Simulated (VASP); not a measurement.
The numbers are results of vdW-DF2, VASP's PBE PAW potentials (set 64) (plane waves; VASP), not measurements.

VASP input:

### POSCAR
```
MnAs
1
    1.9595551332    -3.3940484844     0.0000000000
    1.9595551332     3.3940484844     0.0000000000
    0.0000000000     0.0000000000     4.8738252488
Mn As
2 2
Direct
  0.0000000000   1.0000000000   0.5000000000
  0.0000000000   1.0000000000   0.0000000000
  0.3333330000   0.6666670000   0.2500000000
  0.6666670000   0.3333330000   0.7500000000
```

### INCAR
```
SYSTEM = MnAs
PREC = Accurate; ENCUT = 520; LREAL = .FALSE.
LASPH = .TRUE.
EDIFF = 1E-7; NELM = 100; ALGO = Normal
LMAXMIX = 4
ISMEAR = 1; SIGMA = 0.1
GGA = ML; LUSE_VDW = .TRUE.; AGGAC = 0.0
ZAB_VDW = -1.8867
IBRION = 2; NSW = 30; ISIF = 4
EDIFFG = -0.01
LWAVE = .FALSE.; LCHARG = .FALSE.
```

File KPOINTS:
```
Automatic mesh
0
Gamma
9 9 7
0 0 0
```

POTCAR, in this order: Mn_pv As (PBE.64 set). Program: vasp_std.

Output

**OUTCAR**
```
 ion  position               nearest neighbor table
   1  0.000  0.000  0.500-   2 2.44   2 2.44   4 2.57   3 2.57   4 2.57   3 2.57   4 2.57   3 2.57
  LATTYP: Found a hexagonal cell.
 ALAT       =     3.9191097758
 C/A-ratio  =     1.2436051878
 Subroutine PRICEL returns:
 Original cell was already a primitive cell.
 Subroutine GETGRP returns: Found 24 space group operations
The static configuration has the point symmetry D_3d.
 The point group associated with its full space group is D_6h.
The dynamic configuration has the point symmetry D_3d.
 Subroutine INISYM returns: Found 24 space group operations
 Subroutine IBZKPT returns following result:
 Found     48 irreducible k-points:

 Following reciprocal coordinates:
            Coordinates               Weight
  0.000000  0.000000  0.000000      1.000000
  0.111111  0.000000  0.000000      6.000000
  0.222222  0.000000  0.000000      6.000000
  0.333333  0.000000  0.000000      6.000000
  0.444444  0.000000  0.000000      6.000000
  0.111111  0.111111  0.000000      6.000000
  0.222222  0.111111  0.000000     12.000000
  0.333333  0.111111  0.000000     12.000000
  0.444444  0.111111  0.000000      6.000000
  0.222222  0.222222  0.000000      6.000000
  0.333333  0.222222  0.000000     12.000000
  0.333333  0.333333  0.000000      2.000000
  0.000000  0.000000  0.142857      2.000000
  0.111111  0.000000  0.142857     12.000000
  0.222222  0.000000  0.142857     12.000000
  0.333333  0.000000  0.142857     12.000000
  0.444444  0.000000  0.142857     12.000000
  0.111111  0.111111  0.142857     12.000000
  0.222222  0.111111  0.142857     24.000000
  0.333333  0.111111  0.142857     24.000000
  0.444444  0.111111  0.142857     12.000000
  0.222222  0.222222  0.142857     12.000000
  0.333333  0.222222  0.142857     24.000000
...
```

### OSZICAR
```
       N       E                     dE             d eps       ncg     rms          rms(c)
DAV:   1     0.351120968601E+03    0.35112E+03   -0.20489E+04  2248   0.179E+03
DAV:   2     0.692427580733E+01   -0.34420E+03   -0.33794E+03  2130   0.472E+02
DAV:   3    -0.164783007189E+02   -0.23403E+02   -0.22856E+02  2870   0.121E+02
DAV:   4    -0.171238845255E+02   -0.64558E+00   -0.64022E+00  2440   0.178E+01
DAV:   5    -0.171394661249E+02   -0.15582E-01   -0.15574E-01  2450   0.302E+00    0.161E+01
DAV:   6    -0.211945313051E+02   -0.40551E+01   -0.82241E+01  2694   0.752E+01    0.254E+01
DAV:   7    -0.147778596370E+02    0.64167E+01   -0.51688E+01  2690   0.552E+01    0.418E+00
DAV:   8    -0.147941830630E+02   -0.16323E-01   -0.15102E+00  2288   0.831E+00    0.163E+00
DAV:   9    -0.147896109702E+02    0.45721E-02   -0.14226E-01  2798   0.286E+00    0.570E-01
DAV:  10    -0.147918612128E+02   -0.22502E-02   -0.14982E-02  2532   0.106E+00    0.125E-01
DAV:  11    -0.147918862057E+02   -0.24993E-04   -0.11142E-03  2688   0.362E-01    0.529E-02
DAV:  12    -0.147918757091E+02    0.10497E-04   -0.83072E-05  2350   0.841E-02    0.144E-02
DAV:  13    -0.147918733467E+02    0.23624E-05   -0.16038E-05  2826   0.277E-02    0.493E-03
DAV:  14    -0.147918728703E+02    0.47647E-06   -0.90905E-07  2216   0.786E-03    0.229E-03
DAV:  15    -0.147918731145E+02   -0.24427E-06   -0.11938E-07  1288   0.252E-03    0.102E-03
DAV:  16    -0.147918731906E+02   -0.76066E-07   -0.13322E-07  1382   0.140E-03
   1 F= -.14791873E+02 E0= -.14791372E+02  d E =-.147919E+02
       N       E                     dE             d eps       ncg     rms          rms(c)
DAV:   1    -0.147924226419E+02   -0.54953E-03   -0.12494E-02  2124   0.959E-01    0.187E-01
DAV:   2    -0.147920287027E+02    0.39394E-03   -0.13449E-03  2584   0.348E-01    0.722E-02
DAV:   3    -0.147920417582E+02   -0.13055E-04   -0.11603E-03  2682   0.296E-01    0.797E-02
DAV:   4    -0.147919561613E+02    0.85597E-04   -0.46555E-04  2712   0.180E-01    0.113E-02
DAV:   5    -0.147919515356E+02    0.46256E-05   -0.14497E-05  2220   0.331E-02    0.355E-03
DAV:   6    -0.147919514492E+02    0.86447E-07   -0.67977E-07  2650   0.589E-03
   2 F= -.14791951E+02 E0= -.14791460E+02  d E =-.782586E-04
```

### OUTCAR
```
------------------------ aborting loop because EDIFF is reached ----------------------------------------
  FORCE on cell =-STRESS in cart. coord.  units (eV):
  Direction    XX          YY          ZZ          XY          YZ          ZX
  --------------------------------------------------------------------------------------
  Total       -1.3353632     -1.3353628     -1.3898925      0.0000000      0.0000000     -0.0000000
  in kB      -33.0015628    -33.0015522    -34.3491757      0.0000000      0.0000000     -0.0000000
  external PRESSURE =     -33.4507636 kB  Pullay stress =       0.0000000 kB
  volume of cell :       64.83
      direct lattice vectors                 reciprocal lattice vectors
     1.960457920 -3.395612174 -0.000000000     0.255042455 -0.147248854  0.000000000
     1.960457920  3.395612174 -0.000000000     0.255042455  0.147248854 -0.000000000
     0.000000000  0.000000000  4.869337486     0.000000000  0.000000000  0.205366747
 POSITION                                       TOTAL-FORCE (eV/Angst)
 -----------------------------------------------------------------------------------
      0.00000      0.00000      2.43467         0.000000      0.000000     -0.000000
      0.00000      0.00000      4.86934        -0.000000      0.000000     -0.000000
      1.96046      1.13187      1.21733        -0.000000      0.000000      0.000000
      1.96046     -1.13187      3.65200        -0.000000     -0.000000     -0.000000
 -----------------------------------------------------------------------------------
    total drift:                                0.000000      0.000000      0.000000
  FREE ENERGIE OF THE ION-ELECTRON SYSTEM (eV)
  ---------------------------------------------------
  free  energy   TOTEN  =       -14.7919514492 eV

  energy  without entropy=      -14.7904766594  energy(sigma->0) =      -14.79145985

 reached required accuracy - stopping structural energy minimisation
```
(Selected blocks of OUTCAR.)

### CONTCAR
```
MnAs
   1.00000000000000
     1.9604579196005627   -3.3956121741735350   -0.0000000000000000
     1.9604579196005627    3.3956121741735350   -0.0000000000000000
     0.0000000000000000    0.0000000000000000    4.8693374855278719
  Mn              As
     2     2
Direct
     0.0000000000000000    0.0000000000000000    0.5000000000000000
     0.0000000000000000    0.0000000000000000    1.0000000000000000
     0.3333330000000032    0.6666669999999968    0.2500000000000000
     0.6666669999999968    0.3333330000000032    0.7500000000000000
```

OUTCAR:
```
 val. band max:        6.8503353845   @ k =   0.2222   0.0000   0.0000

 cond. band min:       6.8554220992   @ k =   0.3333   0.1111   0.4286


 Fermi energy:         6.8550176135

 k-point     1 :       0.0000    0.0000    0.0000
  band No.  band energies     occupation
      1     -41.4897      2.00000
      2     -41.0229      2.00000
      3     -40.9028      2.00000
      4     -40.9028      2.00000
      5     -40.8498      2.00000
      6     -40.8498      2.00000
      7      -6.1809      2.00000
      8      -2.7286      2.00000
      9       1.7241      2.00000
     10       3.1876      2.00000
     11       3.1876      2.00000
     12       4.1863      2.00000
     13       5.2090      2.00000
     14       5.2090      2.00000
     15       6.3325      2.00000
     16       6.3325      2.00000
     17       7.1506     -0.00024
     18       7.1507     -0.00024
     19       7.4953     -0.00000
     20       7.4953     -0.00000
     21       9.0830      0.00000
     22       9.5617      0.00000

 k-point     2 :       0.1111    0.0000    0.0000
  band No.  band energies     occupation
      1     -41.4896      2.00000
      2     -41.0229      2.00000
      3     -40.9033      2.00000
      4     -40.9029      2.00000
      5     -40.8502      2.00000
      6     -40.8499      2.00000
      7      -6.0520      2.00000
      8      -2.7930      2.00000
      9       1.8852      2.00000
     10       3.2296      2.00000
     11       3.2573      2.00000
     12       4.1034      2.00000
     13       4.9406      2.00000
     14       5.0689      2.00000
     15       6.1218      2.00000
     16       6.3820      2.00000
     17       6.6721      2.02664
     18       7.0906     -0.00430
     19       7.4714     -0.00000
     20       7.4935     -0.00000
     21       8.9796      0.00000
     22       9.6344      0.00000

 k-point     3 :       0.2222    0.0000    0.0000
  band No.  band energies     occupation
      1     -41.4893      2.00000
...
```

The compound is MnAs in the NiAs type structure. This cell is one point of a volume scan, at 1.03 of the reference volume. Symmetry was kept, so distortions that lower it aren't found. The run is not spin-polarised, so no magnetic state was tried.
